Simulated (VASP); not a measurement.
A convergence study with VASP on C (graphite): a few settings are varied, all else stays as given below, so the limit is that of these other settings. The cell's lengths are 1 % over those of the tabulated start and one atom is moved, so it is off equilibrium.

```
C
1.0
    1.24230    -2.15173     0.00000
    1.24230     2.15173     0.00000
    0.00000     0.00000     6.77710
C
4
Cartesian
  0.00000   0.00000   1.69427
  0.00000   0.00000   5.08282
  1.24230   0.71724   1.69427
  1.30290  -0.71724   5.08282
```

Computed with PBEsol GGA, VASP's PBE PAW potentials (set 64) (plane waves; VASP). The last row used: ADDGRID = .TRUE., 600 eV cut-off, 16×16×5 Γ-centred mesh, first-order Methfessel-Paxton smearing of 0.10 eV, potentials C.

```tsv
setting	E (eV/atom)	pressure (GPa)	largest force (eV/Å)	plane waves
ADDGRID = unset, ENCUT = 300, PREC = Low	-9.6570	-22.63	3.243	445
ADDGRID = unset, ENCUT = 300, PREC = Normal	-9.6568	-22.63	3.245	445
ADDGRID = .TRUE., ENCUT = 300, PREC = Normal	-9.6568	-22.63	3.244	445
ADDGRID = unset, ENCUT = 300, PREC = Accurate	-9.6562	-22.61	3.244	445
ADDGRID = .TRUE., ENCUT = 300, PREC = Accurate	-9.6562	-22.60	3.244	445
ADDGRID = unset, ENCUT = 400, PREC = Low	-9.6217	-8.85	3.119	667
ADDGRID = unset, ENCUT = 400, PREC = Normal	-9.6214	-8.85	3.121	667
ADDGRID = .TRUE., ENCUT = 400, PREC = Normal	___	-8.85	3.121	667
ADDGRID = unset, ENCUT = 400, PREC = Accurate	-9.6204	-8.89	3.122	667
ADDGRID = .TRUE., ENCUT = 400, PREC = Accurate	-9.6204	-8.89	3.122	667
ADDGRID = unset, ENCUT = 500, PREC = Low	___	-6.54	___	939
ADDGRID = unset, ENCUT = 500, PREC = Normal	-9.6139	-6.55	3.108	939
ADDGRID = .TRUE., ENCUT = 500, PREC = Normal	-9.6139	-6.54	3.108	939
ADDGRID = unset, ENCUT = 500, PREC = Accurate	-9.6139	-6.55	3.108	939
ADDGRID = .TRUE., ENCUT = 500, PREC = Accurate	-9.6139	-6.55	3.108	939
ADDGRID = unset, ENCUT = 600, PREC = Low	-9.6160	-6.97	3.108	1238
ADDGRID = unset, ENCUT = 600, PREC = Normal	-9.6158	-6.97	3.110	1238
ADDGRID = .TRUE., ENCUT = 600, PREC = Normal	-9.6158	-6.97	3.110	1238
ADDGRID = unset, ENCUT = 600, PREC = Accurate	-9.6158	-6.97	3.110	1238
ADDGRID = .TRUE., ENCUT = 600, PREC = Accurate	-9.6158	-6.97	3.110	1238
```

Some entries are withheld; supply them.

- ADDGRID = .TRUE., ENCUT = 400, PREC = Normal, E (eV/atom): -9.6215
- ADDGRID = unset, ENCUT = 500, PREC = Low, E (eV/atom): -9.6141
- ADDGRID = unset, ENCUT = 500, PREC = Low, largest force (eV/Å): 3.106

Left out are rungs that failed or repeat a setting and relaxations that didn't move; long series are thinned to 24 rows.

The compound is C in the graphite structure. The cell was not relaxed at this level, it is distorted from the ideal structure.
